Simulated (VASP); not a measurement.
# Tl2AuC (a cell with a defect): single point with r2SCAN

The system is Tl2AuC (a cell with a defect).

```xyz
4
Lattice="4.1156 0.7121 -5.1328 0.3770 3.3839 -0.3296 2.2051 0.0376 3.1898" Properties=species:S:1:pos:R:3 pbc="T T T"
Tl    6.2846    2.9571   -1.3942
Tl    3.0012    1.6516   -1.4704
Au    2.0602    0.3687    1.4806
C     1.9780    3.3440   -3.1478
```

The cell was built by a generator and needn't be a form met in nature.

```yaml
Program: VASP 6.6.1
Task: single point
Functional: r2SCAN
Potentials_or_basis: VASP PAW PBE potentials, release 64 (Tl_d, Au, C)
Cutoff: 520 eV
k_mesh: 3 × 4 × 3
Occupations: methfessel-paxton, width 0.0163 eV
Spin: collinear spin, twin_end start
Starting_moments: "[-0.01, -0.0, -0.01, -0.02] μB"
```

- Pressure: 0.1 GPa
- Largest force: 0.003 eV/Å
- Band gap on the k mesh: none (metal or under the smearing width)
- Net moment: -0.06 μB per cell
- Valence electrons inside the program's atomic spheres: Tl 11.22, 11.19; Au 9.72; C 2.15

Forces on the atoms (eV/Å):
```
Tl   0.003  0.001  0.000
Tl   0.000 -0.001 -0.002
Au  -0.001 -0.002  0.000
C   -0.002  0.002  0.002
```

Levels at points of the mesh, in eV from the Fermi level:
Spin up:
| k point | band 18 | band 19 | band 20 | band 21 | band 22 | band 23 |
| --- | --- | --- | --- | --- | --- | --- |
| (0.00, 0.00, 0.00) | -3.92 | -2.25 | -1.51 | -0.30 | 3.30 | 4.16 |
| (0.00, 0.50, 0.00) | -3.47 | -2.44 | -0.64 | 0.44 | 1.41 | 2.86 |
Spin down:
```
           k point  band 17  band 18  band 19  band 20  band 21  band 22  band 23  band 24
(0.00, 0.00, 0.00)    -4.54    -3.92    -2.27    -1.53    -0.31     3.28     4.13     4.74
(0.00, 0.50, 0.00)    -4.46    -3.48    -2.44    -0.68     0.42     1.41     2.85     3.37
```

Run time: 6 min on 1 thread of AMD EPYC 7R43 64-Core Processor (Zen 3), with other jobs on the host, peak memory 0.26 GiB.

Caveat: the k mesh is coarse (spacing up to 0.56 Å⁻¹), so the values aren't converged; the PAW data sets were made with another functional, which shifts forces and pressure a little. Spin-orbit coupling is left out, which matters for the levels of Au, Tl.
